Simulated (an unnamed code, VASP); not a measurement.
# Cross-check of Tl2Te between VASP and the unnamed code

Aim: how closely do two programs agree when they are given the same cell, functional and k mesh? The cell is generated by rule, not measured, and may not be a known phase. The two relaxations start from unlike cells of this crystal (the structure described is the unnamed code's start), so only their ends are compared.

Calculated with the unnamed code; plane waves, with VASP 6.6.1 beside it; PBEsol.

The structure was built from a prototype and need not be the compound's stable phase.

### 1. The starting structure

Symmetry: R3m, No. 160, trigonal system. The conventional cell has a = 10.323 Å, b = 10.323 Å, c = 12.643 Å, α = 90.00°, β = 90.00°, γ = 120.00°. Te has 4 Tl at 2.81 to 3.30 Å nearest. Nearest to Te lie 4 Tl at 3.07 to 3.51 Å. Nearest to Tl lie 2 Te at 3.07 to 3.30 Å. Tl has 2 Te at 2.81 to 3.51 Å nearest. Farther neighbours and most contacts between anions are not listed.

Structure file:

```cif
data_structure
_symmetry_space_group_name_H-M 'R3m:H'
_symmetry_Int_Tables_number 160
_cell_length_a 10.3233
_cell_length_b 10.3233
_cell_length_c 12.6434
_cell_angle_alpha 90.000
_cell_angle_beta 90.000
_cell_angle_gamma 120.000
_cell_volume 1166.88
loop_
_atom_site_label
_atom_site_type_symbol
_atom_site_symmetry_multiplicity
_atom_site_Wyckoff_symbol
_atom_site_fract_x
_atom_site_fract_y
_atom_site_fract_z
_atom_site_occupancy
Te1 Te 3 a 0.33333 0.66667 0.64136 1
Te2 Te 3 a 0.33333 0.66667 0.14136 1
Tl1 Tl 9 b 0.16478 0.32956 0.09312 1
Tl2 Tl 3 a 0.33333 0.66667 0.41890 1
```

### 2. VASP: relaxation of cell and atoms, PBEsol

The relaxed volume is the usual yardstick between codes: in a stiff, nearly cubic crystal its relative difference is about their pressure difference at one cell divided by the bulk modulus.

Lines of VASP's logs that name or quote its potential files are left out.

INCAR reads:

```
SYSTEM = Tl2Te
PREC = Accurate
ENCUT = 500
EDIFF = 1E-07
NELM = 120
ISMEAR = 0
SIGMA = 0.01
LREAL = .FALSE.
ALGO = Normal
GGA = PS
NBANDS = 39
LORBIT = 11
LWAVE = .FALSE.
LCHARG = .FALSE.
ISIF = 3
IBRION = 2
NSW = 80
EDIFFG = -0.005
LASPH = .TRUE.
GGA_COMPAT = .FALSE.
NELMIN = 4
KPAR = 2
```

POSCAR reads:

```
Tl2Te
1.0
    6.2538707910      1.5294682991     -1.5294682991
    1.5294682991      6.2538707910     -1.5294682991
   -1.5294682991     -1.5294682991      6.2538707910
Te Tl
2 4
Direct
    0.8817281899      0.8817281899      0.1182718101
    0.3605558044      0.3605558044      0.6394441956
    0.3417726180      0.3417726180      0.1381188871
    0.6932733722      0.6932733722      0.3067266278
    0.8618811129      0.3417726180      0.6582273820
    0.3417726180      0.8618811129      0.6582273820
```

KPOINTS reads:

```
Automatic mesh
0
Gamma
4 4 4
0 0 0
```

Potentials, in the order of the species: Te and Tl_d (PBE family, release 64).

Run with:

```
mpirun -np 2 vasp_std
```

Numbers of over 12 decimals in the logs are rounded to 6 here.

What it wrote:

```text
[banner, memory and clock lines left out]
running    2 mpi-ranks, on    1 nodes
 distrk:  each k-point on    1 cores,    2 groups
 distr:  one band on    1 cores,    1 groups

 POSCAR found type information on POSCAR TeTl
 POSCAR found :  2 types and       6 ions
|                                                                             |
|               ----> ADVICE to this user running VASP <----                  |
|                                                                             |
|     You enforced a specific xc type in the INCAR file but a different       |
|     [... a line on the potential file left out ...]
|     I HOPE YOU KNOW WHAT YOU ARE DOING!                                     |
|                                                                             |

 LDA part: xc-table for (Slater+PW92), standard interpolation
 POSCAR, INCAR and KPOINTS ok, starting setup
 FFT: planning ... GRIDC
 FFT: planning ... GRID_SOFT
 FFT: planning ... GRID
 WAVECAR not read
 entering main loop
       N       E                     dE             d eps       ncg     rms          rms(c)
DAV:   1     0.345609467907E+03    0.34561E+03   -0.30490E+04  1014   0.141E+03
DAV:   2    -0.309518990416E+01   -0.34870E+03   -0.33874E+03  1119   0.299E+02
DAV:   3    -0.182470349068E+02   -0.15152E+02   -0.14819E+02  1140   0.496E+01
DAV:   4    -0.185297313040E+02   -0.28270E+00   -0.28225E+00  1226   0.684E+00
DAV:   5    -0.185354770347E+02   -0.57457E-02   -0.57454E-02  1215   0.975E-01    0.705E+00
DAV:   6    -0.180387870881E+02    0.49669E+00   -0.75140E-01  1098   0.539E+00    0.490E+00
DAV:   7    -0.180222160981E+02    0.16571E-01   -0.33570E-01  1147   0.278E+00    0.212E+00
DAV:   8    -0.180170929292E+02    0.51232E-02   -0.38267E-02  1077   0.108E+00    0.513E-01
DAV:   9    -0.180162512299E+02    0.84170E-03   -0.75842E-03  1105   0.501E-01    0.851E-02
DAV:  10    -0.180163191790E+02   -0.67949E-04   -0.85549E-04  1119   0.171E-01    0.579E-02
DAV:  11    -0.180164691723E+02   -0.14999E-03   -0.41695E-04  1098   0.113E-01    0.468E-02
DAV:  12    -0.180164457264E+02    0.23446E-04   -0.82194E-05  1112   0.652E-02    0.220E-02
DAV:  13    -0.180164498798E+02   -0.41534E-05   -0.21873E-05  1112   0.214E-02    0.523E-03
DAV:  14    -0.180164501447E+02   -0.26495E-06   -0.13333E-06  1126   0.945E-03    0.168E-03
DAV:  15    -0.180164502976E+02   -0.15286E-06   -0.29745E-07   876   0.237E-03    0.110E-03
DAV:  16    -0.180164503343E+02   -0.36688E-07   -0.32450E-08   675   0.955E-04
   1 F= -.18016450E+02 E0= -.18016285E+02  d E =-.180165E+02
[... from here on, the cycles between the ionic steps are left out ...]
   2 F= -.18016679E+02 E0= -.18016514E+02  d E =-.229123E-03
   3 F= -.18016826E+02 E0= -.18016660E+02  d E =-.375375E-03
   4 F= -.18016829E+02 E0= -.18016663E+02  d E =-.378684E-03
   5 F= -.18016930E+02 E0= -.18016764E+02  d E =-.101104E-03
   6 F= -.18016940E+02 E0= -.18016775E+02  d E =-.111146E-03
   7 F= -.18016940E+02 E0= -.18016775E+02  d E =-.111196E-03
   8 F= -.18016986E+02 E0= -.18016820E+02  d E =-.456369E-04
   9 F= -.18017029E+02 E0= -.18016864E+02  d E =-.891304E-04
 curvature:  -3.39 expect dE=-0.290E-04 dE for cont linesearch -0.134E-06
 trial: gam= 0.18254 g(F)=  0.764E-05 g(S)=  0.898E-06 ort = 0.146E-05 (trialstep = 0.211E+01)
 search vector abs. value=  0.109E-04
 bond charge predicted
       N       E                     dE             d eps       ncg     rms          rms(c)
DAV:   1    -0.180170380740E+02   -0.87230E-05   -0.77226E-03  1014   0.374E-01    0.220E-02
DAV:   2    -0.180170437934E+02   -0.57194E-05   -0.11628E-04  1126   0.630E-02    0.706E-03
DAV:   3    -0.180170429363E+02    0.85718E-06   -0.31367E-06  1128   0.108E-02    0.414E-03
DAV:   4    -0.180170427530E+02    0.18330E-06   -0.50027E-07  1146   0.501E-03    0.171E-03
DAV:   5    -0.180170428267E+02   -0.73715E-07   -0.72629E-08   521   0.156E-03
  10 F= -.18017043E+02 E0= -.18016877E+02  d E =-.134819E-04
 trial-energy change:   -0.000013  1 .order   -0.000014   -0.000019   -0.000009
 step:   4.1918(harm=  4.1918)  dis= 0.00102  next Energy=   -18.017048 (dE=-0.185E-04)
 reached required accuracy - stopping structural energy minimisation
```

OUTCAR, selected parts (step 2):

```text
ion  position               nearest neighbor table
   1  0.882  0.882  0.118-   4 3.04   6 3.38   5 3.38   3 3.38   5 3.38   3 3.38   6 3.38
   2  0.361  0.361  0.639-   5 3.20   6 3.20   3 3.20   5 3.43   6 3.43   3 3.43   4 3.86   4 3.86
                             4 3.86
   3  0.342  0.342  0.138-   2 3.20   5 3.21   6 3.21   1 3.38   1 3.38   2 3.43   6 3.48   5 3.48
                             4 3.50
   4  0.693  0.693  0.307-   1 3.04   3 3.50   5 3.50   6 3.50   2 3.86   2 3.86   2 3.86
   5  0.862  0.342  0.658-   2 3.20   6 3.21   3 3.21   1 3.38   1 3.38   2 3.43   6 3.48   3 3.48
                             4 3.50
   6  0.342  0.862  0.658-   2 3.20   5 3.21   3 3.21   1 3.38   1 3.38   2 3.43   5 3.48   3 3.48
                             4 3.50

  LATTYP: Found a trigonal (rhomboedric) cell.
 ALAT       =     6.6173594754
 COS(alpha) =     0.4902886260

 Subroutine GETGRP returns: Found  6 space group operations
 (whereof  6 operations were pure point group operations)

The static configuration has the point symmetry C_3v.

 Found     13 irreducible k-points:

   k-points           NKPTS =     13   k-points in BZ     NKDIM =     13   number of bands    NBANDS=     39

   dimension x,y,z NGX =    48 NGY =   48 NGZ =   48
   dimension x,y,z NGXF=    96 NGYF=   96 NGZF=   96

   ENCUT  =  500.0 eV  36.75 Ry    6.06 a.u.  12.06 12.06 12.06*2*pi/ulx,y,z

   NELECT =      64.0000    total number of electrons

 k-points in reciprocal lattice and weights: Automatic mesh
   0.00000000  0.00000000  0.00000000       0.016
   0.25000000 -0.00000000  0.00000000       0.094
   0.50000000 -0.00000000  0.00000000       0.047
   0.25000000  0.25000000  0.00000000       0.094
   0.50000000  0.25000000 -0.00000000       0.188
  -0.25000000  0.25000000  0.00000000       0.094
   0.50000000  0.50000000  0.00000000       0.047
   0.25000000  0.25000000  0.25000000       0.094
   0.50000000  0.25000000  0.25000000       0.094
   0.50000000  0.50000000  0.25000000       0.094
  -0.25000000  0.50000000  0.25000000       0.094
  -0.25000000 -0.25000000  0.25000000       0.031
   0.50000000  0.50000000  0.50000000       0.016

 average (electrostatic) potential at core
       1 -89.0779       2 -88.9016       3 -84.4762       4 -84.6661       5 -84.4762
       6 -84.4762

 E-fermi :   4.5750

 k-point     1 :       0.0000    0.0000    0.0000
  band No.  band energies     occupation
    ...
     29       1.4229      2.00000
     30       2.3078      2.00000
     31       2.9174      2.00000
     32       2.9174      2.00000
     33       4.3875      2.00000
     34       6.4240      0.00000
     35       6.4240      0.00000
     36       8.0867      0.00000
     37       8.0867      0.00000
     38       8.6946      0.00000
    ...

 k-point     2 :       0.2500   -0.0000    0.0000
  band No.  band energies     occupation
    ...
     28       2.1032      2.00000
     29       2.3349      2.00000
     30       2.8653      2.00000
     31       3.0367      2.00000
     32       3.7651      2.00000
     33       4.8455      0.00000
     34       6.4696      0.00000
     35       6.6492      0.00000
     36       7.0989      0.00000
     37       8.0950      0.00000
    ...

 k-point     3 :       0.5000   -0.0000    0.0000
  band No.  band energies     occupation
    ...
     28       2.3050      2.00000
     29       2.8759      2.00000
     30       3.3772      2.00000
     31       3.9294      2.00000
     32       4.3671      2.00000
     33       5.6182      0.00000
     34       6.1916      0.00000
     35       6.5549      0.00000
     36       6.9546      0.00000
     37       7.5869      0.00000
    ...

  Total        0.0005954      0.0005954      0.0005954     -0.0015832      0.0015832      0.0015832
  in kB        0.0045859      0.0045859      0.0045859     -0.0121939      0.0121939      0.0121939
  external PRESSURE =       0.0045859 kB  Pullay stress =       0.0000000 kB

  energy-cutoff  :      500.00
  volume of cell :      208.02
      direct lattice vectors                 reciprocal lattice vectors
     6.263343461  1.549719599 -1.549719599     0.177035949 -0.035115047  0.035115047
     1.549719599  6.263343461 -1.549719599    -0.035115047  0.177035949  0.035115047
    -1.549719599 -1.549719599  6.263343461     0.035115047  0.035115047  0.177035949

 POSITION                                       TOTAL-FORCE (eV/Angst)
 -----------------------------------------------------------------------------------
      6.70163      6.70163     -1.98800        -0.001703     -0.001703      0.001703
      1.82457      1.82457      2.88906        -0.001226     -0.001226      0.001226
      2.45936      2.45936     -0.19256         0.000699      0.000699     -0.002957
      4.94227      4.94227     -0.22865        -0.001426     -0.001426      0.001426
      4.90619      2.45936      2.25426         0.002957      0.000699     -0.000699
      2.45936      4.90619      2.25426         0.000699      0.002957     -0.000699
 -----------------------------------------------------------------------------------
    total drift:                               -0.000098     -0.000098      0.000098

  FREE ENERGIE OF THE ION-ELECTRON SYSTEM (eV)
  ---------------------------------------------------
  free  energy   TOTEN  =       -18.0170428267 eV

  energy  without entropy=      -18.0167115680  energy(sigma->0) =      -18.01687720

 reached required accuracy - stopping structural energy minimisation

 total charge
# of ion       s       p       d       tot
------------------------------------------
    1        1.393   1.929   0.017   3.339
    2        1.388   1.937   0.016   3.340
    3        1.221   0.316   9.654  11.191
    4        1.217   0.263   9.650  11.130
    5        1.221   0.316   9.654  11.191
    6        1.221   0.316   9.654  11.191
--------------------------------------------------
tot          7.661   5.077  38.645  51.384

[... 3 further parts left out ...]
```

CONTCAR:

```
Tl2Te
   1.00000000000000
     6.2633434605462472    1.5497195991684718   -1.5497195991684716
     1.5497195991684718    6.2633434605462472   -1.5497195991684716
    -1.5497195991684718   -1.5497195991684718    6.2633434605462472
  Te              Tl
     2     4
Direct
     0.8812921942719384    0.8812921942719384    0.1187078057280617
     0.3603937432713497    0.3603937432713497    0.6396062567286503
     0.3422728767574632    0.3422728767574632    0.1386308446171902
     0.6933828689589766    0.6933828689589766    0.3066171310410233
     0.8613691553828098    0.3422728767574632    0.6577271232425368
     0.3422728767574632    0.8613691553828098    0.6577271232425368
```

The k-mesh is coarse for a metal. The run keeps the 6 symmetry operations of its start, so it cannot find a distortion of lower symmetry.

(Part 1 of 2 ends here.)

[Lines on the potential files, build, host, timing and source positions are cut from VASP's logs without a mark.]

[Logs are printed without paths, hosts, clocks, repeated set-up lines and the standing remarks that a program may print on its own settings, such as how far it seeks lower states.]

[Hosts, paths, dates, database ids (printed as entryN), source tags and the programs' standing remarks are cut or masked in the printed files.]

[VASP runs that did not converge can be left out without a line of their own.]
